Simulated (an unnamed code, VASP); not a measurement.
## SnS2 (1T-SnS2 monolayer) in two plane-wave programs

Aim: how closely do two programs agree when they are given the same cell, functional and k mesh?

Method: plane waves, with VASP 6.6.1 beside it; band structure at PBE with D3(BJ), spin-orbit coupling, in the unnamed code.

## (1) Set-up

The cell holds 3 atoms: 1 Sn and 2 S. Cell: a = 3.661 Å, b = 3.661 Å, c = 22.000 Å, α = 90.0°, β = 90.0°, γ = 120.0°. Vacuum lies along c.

Coordinates:

```xyz
3
Lattice="3.6605 0.0000 0.0000 -1.8303 3.1701 0.0000 0.0000 0.0000 22.0000" Properties=species:S:1:pos:R:3
Sn    0.0000    0.0000   11.0000
S     0.0000    2.1134    9.5155
S     1.8303    1.0567   12.4845
```

## (2) VASP: band structure, PBE with D3(BJ), spin-orbit coupling

Levels along a path test the potential and the projectors away from the mesh points.

Lines of VASP's logs that name or quote its potential files are left out.

Contents of INCAR:

```
SYSTEM = SnS2
PREC = Normal
ENCUT = 350
EDIFF = 1E-06
NELM = 120
ISMEAR = 0
SIGMA = 0.03
LREAL = .FALSE.
ALGO = Fast
GGA = PE
IVDW = 12
LNONCOLLINEAR = .TRUE.
MAGMOM = 0 0 0 0 0 0 0 0 0
NBANDS = 28
GGA_COMPAT = .FALSE.
LASPH = .TRUE.
LSORBIT = .TRUE.
LWAVE = .FALSE.
LCHARG = .FALSE.
KPAR = 4
IDIPOL = 3
LDIPOL = .TRUE.
DIPOL = 0.5 0.5 0.5
```

Contents of POSCAR:

```
SnS2
1.0
    3.6605172478      0.0000000000      0.0000000000
   -1.8302586239      3.1701009276      0.0000000000
    0.0000000000      0.0000000000     22.0000000000
Sn S
1 2
Direct
    0.0000000000      0.0000000000      0.5000000000
    0.3333333333      0.6666666667      0.4325208170
    0.6666666667      0.3333333333      0.5674791830
```

Contents of KPOINTS:

```
Automatic mesh
0
Gamma
9 9 1
0 0 0
```

Contents of KPOINTS_OPT:

```
Line mode
14
Line-mode
Reciprocal
  0.00000000   0.00000000   0.00000000 GAMMA
  0.50000000   0.00000000   0.00000000 M

  0.50000000   0.00000000   0.00000000 M
  0.33333333   0.33333333   0.00000000 K

  0.33333333   0.33333333   0.00000000 K
  0.00000000   0.00000000   0.00000000 GAMMA
```

PAW data sets: Sn and S (PBE family, release 64).

Command:

```bash
$ mpirun -np 4 vasp_ncl
```

Numbers of over 12 decimals in the logs are rounded to 6 here.

Log:

```text
[banner, memory and clock lines left out]
running    4 mpi-ranks, on    1 nodes
 distrk:  each k-point on    1 cores,    4 groups
 distr:  one band on    1 cores,    1 groups

 POSCAR found type information on POSCAR SnS
 POSCAR found :  2 types and       3 ions
 LDA part: xc-table for (Slater+PW92), standard interpolation
 POSCAR, INCAR and KPOINTS ok, starting setup
 FFT: planning ... GRIDC
 FFT: planning ... GRID_SOFT
 FFT: planning ... GRID
 WAVECAR not read
 entering main loop
       N       E                     dE             d eps       ncg     rms          rms(c)
DAV:   1     0.105706400368E+03    0.10571E+03   -0.39192E+03   688   0.585E+02
DAV:   2     0.229252681051E+01   -0.10341E+03   -0.97588E+02  1084   0.140E+02
DAV:   3    -0.133370523695E+02   -0.15630E+02   -0.15435E+02   844   0.611E+01
DAV:   4    -0.138242639744E+02   -0.48721E+00   -0.48492E+00   928   0.136E+01
DAV:   5    -0.138368043032E+02   -0.12540E-01   -0.12531E-01   892   0.224E+00    0.835E+00
RMM:   6    -0.133326804776E+02    0.50412E+00   -0.63253E-01   731   0.368E+00    0.566E+00
RMM:   7    -0.132922607292E+02    0.40420E-01   -0.52760E-01   756   0.354E+00    0.143E+00
RMM:   8    -0.132691054815E+02    0.23155E-01   -0.54795E-02   776   0.149E+00    0.655E-01
RMM:   9    -0.132684050179E+02    0.70046E-03   -0.12063E-02   843   0.715E-01    0.156E-01
RMM:  10    -0.132681400641E+02    0.26495E-03   -0.18242E-03   849   0.294E-01    0.549E-02
RMM:  11    -0.132682602487E+02   -0.12018E-03   -0.71659E-04   890   0.166E-01    0.272E-02
RMM:  12    -0.132682710496E+02   -0.10801E-04   -0.12315E-04   864   0.789E-02    0.275E-02
RMM:  13    -0.132683021728E+02   -0.31123E-04   -0.36524E-05   895   0.409E-02    0.522E-03
RMM:  14    -0.132683220118E+02   -0.19839E-04   -0.10349E-05   918   0.203E-02    0.404E-03
RMM:  15    -0.132683615917E+02   -0.39580E-04   -0.37880E-06   801   0.104E-02    0.205E-03
RMM:  16    -0.132683890789E+02   -0.27487E-04   -0.17603E-06   781   0.636E-03    0.167E-03
RMM:  17    -0.132684197018E+02   -0.30623E-04   -0.21731E-06   792   0.528E-03    0.155E-03
RMM:  18    -0.132684263683E+02   -0.66665E-05   -0.49500E-07   720   0.289E-03    0.359E-04
RMM:  19    -0.132684280101E+02   -0.16418E-05   -0.16508E-07   589   0.178E-03    0.332E-04
RMM:  20    -0.132684294286E+02   -0.14185E-05   -0.62285E-08   550   0.127E-03    0.444E-04
RMM:  21    -0.132684297991E+02   -0.37048E-06   -0.13897E-08   405   0.891E-04
   1 F= -.13966314E+02 E0= -.13966314E+02  d E =-.867117E-15  mag=     0.0000     0.0000    -0.0000
 Start KPOINTS_OPT (optional k-point list driver)
k-point batch [1-12\42]
       N       E                     dE             ncg
DAV:   1    -0.303827181040E+03   -0.20515E+04      696
DAV:   2    -0.142628872036E+04   -0.11225E+04     1080
DAV:   3    -0.161858359779E+04   -0.19229E+03      856
DAV:   4    -0.162466999965E+04   -0.60864E+01      992
DAV:   5    -0.162483115985E+04   -0.16116E+00      916
DAV:   6    -0.162483661837E+04   -0.54585E-02      956
DAV:   7    -0.162483684268E+04   -0.22431E-03      984
DAV:   8    -0.162483685013E+04   -0.74533E-05      828
DAV:   9    -0.162483685059E+04   -0.45619E-06      736
[...]
k-point batch [37-42\42]
       N       E                     dE             ncg
DAV:   1     0.184153760035E+04   -0.40021E+03      352
DAV:   2     0.131802901900E+04   -0.52351E+03      492
DAV:   3     0.121848521325E+04   -0.99544E+02      432
DAV:   4     0.121505629390E+04   -0.34289E+01      512
DAV:   5     0.121495882898E+04   -0.97465E-01      428
DAV:   6     0.121495522044E+04   -0.36085E-02      492
DAV:   7     0.121495510433E+04   -0.11610E-03      444
DAV:   8     0.121495509763E+04   -0.67088E-05      428
DAV:   9     0.121495509721E+04   -0.41558E-06      356
```

Parts of OUTCAR (step 2):

```text
ion  position               nearest neighbor table
   1  0.000  0.000  0.500-   2 2.58   3 2.58   3 2.58   2 2.58   3 2.58   2 2.58
   2  0.333  0.667  0.433-   1 2.58   1 2.58   1 2.58
   3  0.667  0.333  0.567-   1 2.58   1 2.58   1 2.58

  LATTYP: Found a hexagonal cell.
 ALAT       =     3.6605172478
 C/A-ratio  =     6.0100795900

 Subroutine GETGRP returns: Found 12 space group operations
 (whereof 12 operations were pure point group operations)

The static configuration has the point symmetry D_3d.

 Found     12 irreducible k-points:

   k-points           NKPTS =     12   k-points in BZ     NKDIM =     12   number of bands    NBANDS=     28

   dimension x,y,z NGX =    18 NGY =   18 NGZ =  108
   dimension x,y,z NGXF=    36 NGYF=   36 NGZF=  216

   ENCUT  =  350.0 eV  25.72 Ry    5.07 a.u.   5.58  5.58 33.56*2*pi/ulx,y,z

   NELECT =      16.0000    total number of electrons

 k-points in reciprocal lattice and weights: Automatic mesh
   0.00000000  0.00000000  0.00000000       0.012
   0.11111111  0.00000000  0.00000000       0.074
   0.22222222  0.00000000  0.00000000       0.074
   0.33333333  0.00000000  0.00000000       0.074
   0.44444444  0.00000000  0.00000000       0.074
   0.11111111  0.11111111  0.00000000       0.074
   0.22222222  0.11111111  0.00000000       0.148
   0.33333333  0.11111111  0.00000000       0.148
   0.44444444  0.11111111  0.00000000       0.074
   0.22222222  0.22222222  0.00000000       0.074
   0.33333333  0.22222222  0.00000000       0.148
   0.33333333  0.33333333  0.00000000       0.025

 dipolmoment           0.000000      0.000000     -0.000000 electrons x Angstroem

 average (electrostatic) potential at core
       1 -52.6864       2 -94.3017       3 -94.3017

 E-fermi :  -3.8769

 k-point     1 :       0.0000    0.0000    0.0000
  band No.  band energies     occupation
    ...
     12      -4.4289      1.00000
     13      -4.1481      1.00000
     14      -4.1481      1.00000
     15      -4.0987      1.00000
     16      -4.0987      1.00000
     17      -1.5617      0.00000
     18      -1.5617      0.00000
     19      -0.1883      0.00000
     20      -0.1883      0.00000
     21       1.2777      0.00000
    ...

 k-point     2 :       0.1111    0.0000    0.0000
  band No.  band energies     occupation
    ...
     12      -4.8094      1.00000
     13      -4.6223      1.00000
     14      -4.6223      1.00000
     15      -4.0356      1.00000
     16      -4.0356      1.00000
     17      -1.1378      0.00000
     18      -1.1378      0.00000
     19       0.3988      0.00000
     20       0.3988      0.00000
     21       1.2777      0.00000
    ...

 k-point     3 :       0.2222    0.0000    0.0000
  band No.  band energies     occupation
    ...
     12      -5.4179      1.00000
     13      -4.7048      1.00000
     14      -4.7048      1.00000
     15      -4.0752      1.00000
     16      -4.0752      1.00000
     17      -1.2624      0.00000
     18      -1.2624      0.00000
     19       0.8275      0.00000
     20       0.8275      0.00000
     21       2.0231      0.00000
    ...

 Edisp (eV)   -0.69788

  Total      -0.02560    -0.02560    -0.02069    -0.00000     0.00000     0.00000
  in kB      -0.16063    -0.16063    -0.12985    -0.00000     0.00000     0.00000
  external pressure =       -0.15 kB  Pullay stress =        0.00 kB

  energy-cutoff  :      350.00
  volume of cell :      255.29
      direct lattice vectors                 reciprocal lattice vectors
     3.660517248  0.000000000  0.000000000     0.273185436  0.157723685  0.000000000
    -1.830258624  3.170100928  0.000000000     0.000000000  0.315447370  0.000000000
     0.000000000  0.000000000 22.000000000     0.000000000  0.000000000  0.045454545

 POSITION                                       TOTAL-FORCE (eV/Angst)
 -----------------------------------------------------------------------------------
      0.00000      0.00000     11.00000        -0.000000      0.000000      0.000000
     -0.00000      2.11340      9.51546        -0.000000      0.000000      0.004202
      1.83026      1.05670     12.48454         0.000000     -0.000000     -0.004202
 -----------------------------------------------------------------------------------
    total drift:                                0.000000      0.000000     -0.000000

  FREE ENERGIE OF THE ION-ELECTRON SYSTEM (eV)
  ---------------------------------------------------
  free  energy   TOTEN  =       -13.9663140466 eV

  energy  without entropy=      -13.9663140466  energy(sigma->0) =      -13.96631405

 vacuum level on the upper side and lower side of the slab         2.654         2.654

 Spin-Orbit-Coupling matrix elements
 Ion:    1  E_soc:     -0.0498828
 Ion:    2  E_soc:     -0.0022120
 Ion:    3  E_soc:     -0.0022120

[... 3 further parts left out ...]
```

The data set Sn keeps the semicore shell frozen, which is cheaper and a little less accurate.

[end of part 1 of 2]

[Lines on the potential files, build, host, timing and source positions are cut from VASP's logs without a mark.]

[Logs are printed without paths, hosts, clocks, repeated set-up lines and the standing remarks that a program may print on its own settings, such as how far it seeks lower states.]

[Hosts, paths, dates, database ids (printed as entryN), source tags and the programs' standing remarks are cut or masked in the printed files.]
